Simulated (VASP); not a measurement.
# DyGa3 (P1) in VASP: single point with PBE

Aim: the single point of DyGa3 with PBE.

Everything below comes from runs of VASP 6.6.1. Logs are shortened: lines on timing, memory, paths and dates and some standing lists are left out, and cuts for length are marked.

### Step 1. The cell of the first run

The typed cell holds 4 atoms: a = 4.500 Å, b = 4.399 Å, c = 4.294 Å, α = 89.49°, β = 91.61°, γ = 91.37°.

### Step 2. Single point, PBE, collinear spin, ferromagnetic start

File INCAR:

```
  ALGO = Normal
  EDIFF = 1E-7
  ENCUT = 520
  GGA = PE
  ISIF = 2
  ISMEAR = -1
  ISPIN = 2
  LASPH = T
  LCHARG = F
  LMAXMIX = 6
  LORBIT = 11
  LREAL = F
  LWAVE = F
  MAGMOM = -0.01 -0.02 -0.01 5.13
  NBANDS = 42
  NELM = 150
  PREC = Accurate
  SIGMA = 0.1
```

File KPOINTS:

```
k-points
0
Gamma
  4 4 4
```

File POSCAR:

```
DyGa3
1.0
    4.4993320000     -0.0531780000     -0.0614700000
   -0.0531780000      4.3990810000      0.0189630000
   -0.0614700000      0.0189630000      4.2933850000
Ga Dy
3 1
Direct
    0.9896800000      0.5011440000      0.5102980000
    0.5013490000      0.9928560000      0.4925190000
    0.5147910000      0.4988220000      0.0066090000
    0.0217970000      0.0027930000      0.0004540000
```

Potentials or basis: VASP PAW PBE potentials, release 64 (Ga_d, Dy).

On the command line:

```bash
$ cat potpaw_PBE.64/Ga_d/POTCAR potpaw_PBE.64/Dy/POTCAR > POTCAR
$ mpirun -np 1 vasp_std > vasp.out
```

OUTCAR:

```text
EDIFF = 1E-7
   ENCUT = 520
   GGA = PE
   ISIF = 2
   ISMEAR = -1
   ISPIN = 2
   LASPH = T
   LORBIT = 11
   LREAL = F
   NELM = 150
   PREC = Accurate

 ion  position               nearest neighbor table
   1  0.990  0.501  0.510-   4 3.03   4 3.06   4 3.10   4 3.12
   2  0.501  0.993  0.493-   4 2.98   4 3.11   4 3.16   4 3.20
   3  0.515  0.499  0.007-   4 3.07   4 3.14   4 3.17   4 3.20
   4  0.022  0.003  0.000-   2 2.98   1 3.03   1 3.06   3 3.07   1 3.10   2 3.11   1 3.12   3 3.14
                             2 3.16   3 3.17   3 3.20   2 3.20

  LATTYP: Found a triclinic cell.
 ALAT       =     4.2938668953
 B/A-ratio  =     1.4253226877
 C/A-ratio  =     1.0480217971
 COS(alpha) =     0.0024374975
 COS(beta)  =     0.0280238866
 COS(gamma) =     0.6951986357

  Lattice vectors:

 A1 = (   0.0614700000,  -0.0189630000,  -4.2933850000)
 A2 = (   0.0082920000,   4.3801180000,  -4.2744220000)
 A3 = (   4.4993320000,  -0.0531780000,  -0.0614700000)

Analysis of symmetry for initial positions (statically):
=====================================================================
 Subroutine PRICEL returns:
 Original cell was already a primitive cell.

 Routine SETGRP: Setting up the symmetry group for a
 triclinic supercell.

 Subroutine GETGRP returns: Found  1 space group operations
 (whereof  1 operations were pure point group operations)
 out of a pool of  2 trial point group operations.

The static configuration has the point symmetry C_1 .

Analysis of symmetry for dynamics (positions and initial velocities):
=====================================================================
 Subroutine PRICEL returns:
 Original cell was already a primitive cell.

 Routine SETGRP: Setting up the symmetry group for a
 triclinic supercell.

 Subroutine GETGRP returns: Found  1 space group operations
 (whereof  1 operations were pure point group operations)
 out of a pool of  2 trial point group operations.

The dynamic configuration has the point symmetry C_1 .

Analysis of structural, dynamic, and magnetic symmetry:
=====================================================================
 Subroutine PRICEL returns:
 Original cell was already a primitive cell.

 Routine SETGRP: Setting up the symmetry group for a
 triclinic supercell.

 Subroutine GETGRP returns: Found  1 space group operations
 (whereof  1 operations were pure point group operations)
 out of a pool of  2 trial point group operations.

The overall configuration has the point symmetry C_1 .

 Subroutine INISYM returns: Found  1 space group operations
 (whereof  1 operations are pure point group operations),
 and found     1 'primitive' translations

----------------------------------------------------------------------------------------

                                     Primitive cell

  volume of cell :      84.9484

  direct lattice vectors                    reciprocal lattice vectors
     4.499332000 -0.053178000 -0.061470000     0.222330146  0.002673953  0.003171374
    -0.053178000  4.399081000  0.018963000     0.002673953  0.227356694 -0.000965904
    -0.061470000  0.018963000  4.293385000     0.003171374 -0.000965904  0.232966124

  length of vectors
     4.500066100  4.399443276  4.293866895     0.222368841  0.227374469  0.232989711

  position of ions in fractional coordinates (direct lattice)
     0.989680000  0.501144000  0.510298000
     0.501349000  0.992856000  0.492519000
     0.514791000  0.498822000  0.006609000
     0.021797000  0.002793000  0.000454000

  ion indices of the primitive-cell ions
   primitive index   ion index
                 1           1
                 2           2
                 3           3
                 4           4

----------------------------------------------------------------------------------------

 KPOINTS: k-points

Automatic generation of k-mesh.
 Grid dimensions read from file:
 generate k-points for:    4    4    4

 Generating k-lattice:

  Cartesian coordinates                     Fractional coordinates (reciprocal lattice)
     0.055582536  0.000668488  0.000792843     0.250000000  0.000000000  0.000000000
     0.000668488  0.056839173 -0.000241476    -0.000000000  0.250000000  0.000000000
     0.000792843 -0.000241476  0.058241531     0.000000000  0.000000000  0.250000000

  Length of vectors
     0.055592210  0.056843617  0.058247428

  Shift w.r.t. Gamma in fractional coordinates (k-lattice)
     0.000000000  0.000000000  0.000000000

 Subroutine IBZKPT returns following result:
 ===========================================

 Found     36 irreducible k-points:

 Following reciprocal coordinates:
            Coordinates               Weight
  0.000000  0.000000  0.000000      1.000000
  0.250000 -0.000000 -0.000000      2.000000
  0.500000 -0.000000 -0.000000      1.000000
 -0.000000  0.250000  0.000000      2.000000
  0.250000  0.250000  0.000000      2.000000
  0.500000  0.250000 -0.000000      2.000000
[... 16 lines left out ...]
 -0.000000 -0.250000  0.250000      2.000000
  0.250000 -0.250000  0.250000      2.000000
 [... further k-points ...]
   k-points           NKPTS =     36   k-points in BZ     NKDIM =     36   number of bands    NBANDS=     42
   number of dos      NEDOS =    301   number of ions     NIONS =      4
   total plane-waves  NPLWV =  41472
   dimension x,y,z NGX =    36 NGY =   36 NGZ =   32
   dimension x,y,z NGXF=    72 NGYF=   72 NGZF=   64
   ions per type =               3   1
   NGX,Y,Z   is equivalent  to a cutoff of  13.30, 13.60, 12.39 a.u.
   NGXF,Y,Z  is equivalent  to a cutoff of  26.60, 27.21, 24.78 a.u.
 SYSTEM =  unknown system
   PREC   = accura    normal or accurate (medium, high low for compatibility)
   ISTART =      0    job   : 0-new  1-cont  2-samecut
   ICHARG =      2    charge: 1-file 2-atom 10-const
   ISPIN  =      2    spin polarized calculation?
   LNONCOLLINEAR =      F non collinear calculations
   LSORBIT =      F    spin-orbit coupling
   LASPH  =      T    aspherical Exc in radial PAW
   ENCUT  =  520.0 eV  38.22 Ry    6.18 a.u.   8.37  8.18  7.98*2*pi/ulx,y,z
   NELM   =    150;   NELMIN=  2; NELMDL= -5     # of ELM steps
   EDIFF  = 0.1E-06   stopping-criterion for ELM
   LREAL  =      F    real-space projection
   EDIFFG = 0.1E-05   stopping-criterion for IOM
   NSW    =      0    number of steps for IOM
   IBRION =     -1    ionic relax: 0-MD 1-quasi-New 2-CG
   NFREE  =      0    steps in history (QN), initial steepest desc. (CG)
   ISIF   =      2    stress and relaxation
   ISYM   =      2    0-nonsym 1-usesym 2-fastsym
   POTIM  = 0.5000    time-step for ionic-motion
   TEBEG  =    0.0;   TEEND  =   0.0 temperature during run
   PSTRESS=    0.0 pullay stress
   NELECT =      59.0000    total number of electrons
   NUPDOWN=      -1.0000    fix difference up-down
   EMIN   =  10.00;   EMAX   =-10.00  energy-range for DOS
   EFERMI =   0.00;   METHOD = LEGACY
   ISMEAR =    -1;   SIGMA  =   0.10  broadening in eV -4-tet -1-fermi 0-gaus
   EFERMI_NEDOS =   21; number of points for ismear=-14 and -15
   IALGO  =     38    algorithm
   IMIX   =      4    mixing-type and parameters
     AMIX     =   0.40;   BMIX     =  1.00
     AMIX_MAG =   1.60;   BMIX_MAG =  1.00
  volume/ion in A,a.u.               =      21.24       143.32
  Fermi-wavevector in a.u.,A,eV,Ry     =   1.449797  2.739719 28.598229  2.101911
  Thomas-Fermi vector in A             =   2.567482
   LORBIT       =     11    0 simple, 1 ext, 2 COOP (PROOUT), +10 PAW based schemes
   GGA     = PE    functional components
   LHFCALC =     F    Hartree Fock is set to
   AEXX    =    0.0000 exact exchange contribution
   IVDW    =     0    specifies the selected vdW correction
   LEPSILON=     F    determine dielectric tensor
   LRPA    =     F    only Hartree local field effects (RPA)
 spin polarized calculation
  energy-cutoff  :      520.00
  volume of cell :       84.95
 maximum number of plane-waves:      2302
 NGX is ok and might be reduce to    36
   NGX = 17   NGY = 17   NGZ = 15

 number of electron      58.9999980 magnetization       4.6297001

 Free energy of the ion-electron system (eV)
  ---------------------------------------------------
  ext. energy  EPLUGINS =         0.00000000
  ---------------------------------------------------
  free energy    TOTEN  =       -18.74913431 eV

  energy without entropy =      -18.59392724  energy(sigma->0) =      -18.67153078

 E-fermi :   4.4551     XC(G=0): -10.8910

 val. band max:        4.4484647992   @ k =   0.5000   0.5000   0.0000
 cond. band min:       4.4883873807   @ k =  -0.0000   0.2500   0.0000
 fundamental gap:      0.0399225815
 Fermi energy:         4.4551036915

 spin component 1

 k-point     1 :       0.0000    0.0000    0.0000
  band No.  band energies     occupation
      1     -42.3449      1.00000
      2     -18.1678      1.00000
      3     -18.1585      1.00000
      4     -18.1460      1.00000
      5     -10.2445      1.00000
      6     -10.2377      1.00000
[... 33 lines left out ...]
     40       8.8397      0.00000
     41       9.1601      0.00000

 k-point     2 :       0.2500   -0.0000   -0.0000
  band No.  band energies     occupation
      1     -42.3446      1.00000
      2     -18.1943      1.00000
      3     -18.1579      1.00000
      4     -18.1458      1.00000
      5     -10.2387      1.00000
      6     -10.2138      1.00000
[... 33 lines left out ...]
     40      10.1514      0.00000
     41      10.4897      0.00000

 k-point     3 :       0.5000   -0.0000   -0.0000
  band No.  band energies     occupation
      1     -42.3442      1.00000
      2     -18.2206      1.00000
      3     -18.1572      1.00000
      4     -18.1455      1.00000
      5     -10.2329      1.00000
      6     -10.1830      1.00000
[... 875 lines left out ...]
      2     -18.1891      1.00000
      3     -18.1814      1.00000
      4     -18.1641      1.00000
      5     -10.2024      1.00000
      6     -10.1938      1.00000
[... 33 lines left out ...]
     40      10.7278      0.00000
     41      11.3732      0.00000

 k-point    24 :       0.2500   -0.2500    0.2500
  band No.  band energies     occupation
      1     -42.3433      1.00000
      2     -18.1913      1.00000
      3     -18.1828      1.00000
      4     -18.1777      1.00000
      5     -10.2016      1.00000
      6     -10.1776      1.00000
[... 33 lines left out ...]
     40      10.7829      0.00000
     41      11.0299      0.00000

 [... further k-points ...]

 spin component 2

 k-point     1 :       0.0000    0.0000    0.0000
  band No.  band energies     occupation
      1     -40.2685      1.00000
      2     -16.7119      1.00000
      3     -16.6984      1.00000
      4     -16.6830      1.00000
      5     -10.2467      1.00000
      6     -10.2400      1.00000
[... 33 lines left out ...]
     40       9.0484      0.00000
     41       9.2556      0.00000

 k-point     2 :       0.2500   -0.0000   -0.0000
  band No.  band energies     occupation
      1     -40.2680      1.00000
      2     -16.7472      1.00000
      3     -16.6979      1.00000
      4     -16.6830      1.00000
      5     -10.2409      1.00000
      6     -10.2153      1.00000
[... 33 lines left out ...]
     40      10.4201      0.00000
     41      10.7181      0.00000

 k-point     3 :       0.5000   -0.0000   -0.0000
  band No.  band energies     occupation
      1     -40.2675      1.00000
      2     -16.7822      1.00000
      3     -16.6975      1.00000
      4     -16.6830      1.00000
      5     -10.2351      1.00000
      6     -10.1832      1.00000
[... 875 lines left out ...]
      2     -16.7389      1.00000
      3     -16.7284      1.00000
      4     -16.7082      1.00000
      5     -10.2046      1.00000
      6     -10.1957      1.00000
[... 33 lines left out ...]
     40      10.9520      0.00000
     41      11.6746      0.00000

 k-point    24 :       0.2500   -0.2500    0.2500
  band No.  band energies     occupation
      1     -40.2664      1.00000
      2     -16.7427      1.00000
      3     -16.7308      1.00000
      4     -16.7239      1.00000
      5     -10.2038      1.00000
      6     -10.1799      1.00000
[... 33 lines left out ...]
     40      10.9745      0.00000
     41      11.2465      0.00000

 [... further k-points ...]

 [bands above 41 left out]

------------------------ aborting loop because EDIFF is reached ----------------------------------------

  FORCE on cell =-STRESS in cart. coord.  units (eV):
  Direction    XX          YY          ZZ          XY          YZ          ZX
  --------------------------------------------------------------------------------------
  -------------------------------------------------------------------------------------
  Total       -2.6980196     -2.0042048     -0.9369056      0.3859948     -0.2133172      0.6729800
  in kB      -50.8862573    -37.8004963    -17.6705982      7.2800916     -4.0232887     12.6928031
  external PRESSURE =     -35.4524506 kB  Pullay stress =       0.0000000 kB

 VOLUME and BASIS-vectors are now :
 -----------------------------------------------------------------------------
  energy-cutoff  :      520.00
  volume of cell :       84.95
      direct lattice vectors                 reciprocal lattice vectors
     4.499332000 -0.053178000 -0.061470000     0.222330146  0.002673953  0.003171374
    -0.053178000  4.399081000  0.018963000     0.002673953  0.227356694 -0.000965904
    -0.061470000  0.018963000  4.293385000     0.003171374 -0.000965904  0.232966124

 POSITION                                       TOTAL-FORCE (eV/Angst)
 -----------------------------------------------------------------------------------
      4.39488      2.16162      2.13957         0.067413      0.016612     -0.117493
      2.17266      4.35033      2.10258         0.262656      0.020656      0.163086
      2.28928      2.16711      0.00619         0.055640      0.041123     -0.050658
      0.09790      0.01114      0.00066        -0.385709     -0.078391      0.005065
 -----------------------------------------------------------------------------------
    total drift:                               -0.000245      0.000141     -0.000045

  FREE ENERGIE OF THE ION-ELECTRON SYSTEM (eV)
  ---------------------------------------------------
  free  energy   TOTEN  =       -18.7491343141 eV

  energy  without entropy=      -18.5939272368  energy(sigma->0) =      -18.67153078

 total charge

# of ion       s       p       d       f       tot
--------------------------------------------------
    1        0.984   0.623   9.938   0.000  11.545
    2        0.981   0.617   9.938   0.000  11.536
    3        0.976   0.611   9.938   0.000  11.525
    4        2.087   5.842   0.581   9.247  17.758
--------------------------------------------------
tot          5.028   7.693  30.396   9.247  52.364

 magnetization (x)

# of ion       s       p       d       f       tot
--------------------------------------------------
    1       -0.002  -0.010  -0.000   0.000  -0.012
    2       -0.002  -0.011   0.000   0.000  -0.012
    3       -0.001  -0.009  -0.000   0.000  -0.010
    4        0.006  -0.060   0.037   4.602   4.585
--------------------------------------------------
tot          0.001  -0.089   0.037   4.602   4.551
```

Run time: 16 min. Hardware: 1 thread of Intel Xeon 6975P-C (Granite Rapids), shared host; peak memory 0.39 GiB.

Results:

```yaml
Free_energy: -18.7491 eV
Pressure: -3.5 GPa
Largest_force: 0.394 eV/Å
Net_moment: 4.63 μB per cell
Site_moments: Ga -0.01; Dy +4.58 μB
Valence_electrons_inside_the_program's_atomic_spheres: Ga 11.54, 11.53 (each value once); Dy 17.76
```

Forces on the atoms (eV/Å):
```
Ga   0.067  0.017 -0.117
Ga   0.263  0.021  0.163
Ga   0.056  0.041 -0.051
Dy  -0.386 -0.078  0.005
```

Levels at points of the mesh, in eV from the Fermi level:
Spin up:
```csv
k point,band 28,band 29,band 30,band 31,band 32,band 33,band 34,band 35,band 36,band 37
"(0.00, 0.00, 0.00)",-2.79,-2.78,-1.31,-1.05,-0.78,2.64,2.73,2.92,3.15,3.72
"(0.50, 0.00, 0.00)",-2.77,-1.59,-1.25,-1.03,-0.75,1.86,1.95,2.12,2.80,3.11
"(0.00, 0.50, 0.00)",-2.76,-1.74,-1.36,-0.98,-0.85,1.63,2.06,2.20,2.78,3.11
"(0.50, 0.50, 0.00)",-2.77,-2.76,-2.74,-0.01,0.16,1.82,2.19,3.07,3.12,3.24
"(0.00, 0.00, 0.50)",-2.77,-1.84,-1.30,-1.17,-0.91,1.66,1.87,2.32,2.70,3.04
"(0.50, 0.00, 0.50)",-2.77,-2.75,-2.74,-0.20,0.04,1.43,2.03,2.79,2.97,3.25
"(0.00, 0.50, 0.50)",-2.76,-2.75,-2.74,-0.30,-0.18,1.11,1.90,2.73,2.76,3.46
"(0.50, 0.50, 0.50)",-2.77,-2.76,-2.75,-2.01,-1.78,-1.68,2.44,4.06,4.35,5.36
```
Spin down:
```csv
k point,band 25,band 26,band 27,band 28,band 29,band 30
"(0.00, 0.00, 0.00)",-0.91,-0.24,-0.24,-0.24,0.89,0.91
"(0.50, 0.00, 0.00)",-0.60,-0.22,-0.21,0.11,0.66,0.69
"(0.00, 0.50, 0.00)",-0.70,-0.23,-0.21,0.10,0.67,0.69
"(0.50, 0.50, 0.00)",-0.18,-0.13,0.14,0.31,0.70,0.71
"(0.00, 0.00, 0.50)",-0.76,-0.22,-0.21,0.10,0.67,0.70
"(0.50, 0.00, 0.50)",-0.17,-0.12,-0.06,0.19,0.69,0.70
"(0.00, 0.50, 0.50)",-0.19,-0.14,-0.12,-0.03,0.69,0.69
"(0.50, 0.50, 0.50)",-1.70,-1.59,-0.16,-0.15,-0.14,0.76
```

Caveat: the k points lie up to 0.37 Å⁻¹ apart; the magnetic or orbital state may not be the lowest; spin-orbit coupling is left out, which moves the levels of the heavy elements; semilocal functionals describe open f shells poorly, which spoils levels, moments and volumes. The state reached can hang on the start; a lower one may exist.
